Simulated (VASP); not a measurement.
An input for Quantum ESPRESSO's pw.x (written as the equivalent of a VASP run, and not itself run; 'rpbe' only names the functional meant, since pw.x has no built-in RPBE and needs it through Libxc):

```
&CONTROL
  calculation = 'scf'
  pseudo_dir = './pseudo'
  outdir = './out'
  tprnfor = .true.
  tstress = .true.
/
&SYSTEM
  ibrav = 0
  nat = 2
  ntyp = 1
  ecutwfc = 72
  occupations = 'smearing'
  smearing = 'methfessel-paxton'
  degauss = 0.00735
  input_dft = 'rpbe'
/
&ELECTRONS
  conv_thr = 7.3e-09
  electron_maxstep = 100
/
ATOMIC_SPECIES
  Sn 118.710 Sn.upf
CELL_PARAMETERS angstrom
     0.0000000    3.3305715    3.3305715
     3.3305715    0.0000000    3.3305715
     3.3305715    3.3305715    0.0000000
ATOMIC_POSITIONS crystal
  Sn   0.0000000  0.0000000  0.0000000
  Sn   0.2500000  0.2500000  0.2500000
K_POINTS automatic
  9 9 9 0 0 0
```

Question: Translate this input to VASP (INCAR, KPOINTS, POSCAR, choice of POTCAR).

Answer: One answer among several that fit: 
**POSCAR**
```
Sn
6.6611430
  0.0000000000   0.4999999945   0.4999999945
  0.4999999945   0.0000000000   0.4999999945
  0.4999999945   0.4999999945   0.0000000000
Sn
2
Cart
  0.0000000000   0.0000000000   0.0000000000
  0.2499999973   0.2499999973   0.2499999973
```

**INCAR**
```
ALGO = Normal
EDIFF = 1E-7
ENCUT = 520
GGA = RP
ISIF = 2
ISMEAR = 1
LASPH = .TRUE.
LCHARG = .FALSE.
LMAXMIX = 4
LREAL = .FALSE.
LWAVE = .FALSE.
NELM = 100
PREC = Accurate
SIGMA = 0.1
SYSTEM = Sn
```

File KPOINTS:
```
Regular mesh
0
G
9 9 9
0 0 0
```

POTCAR, in this order: Sn_d (PBE.64 set). Program: vasp_std.

The two are equivalent in intent, not identical: the potentials are each code's own (VASP's PAW set, PseudoDojo norm-conserving files in pw.x), so ENCUT and ecutwfc are chosen apart and not converted; conv_thr bounds pw.x's estimated SCF error, while EDIFF bounds the energy change between steps.

The compound is Sn in the diamond structure, grey tin, stable below 13 °C. This cell is one point of a volume scan, at 0.97 of the reference volume.
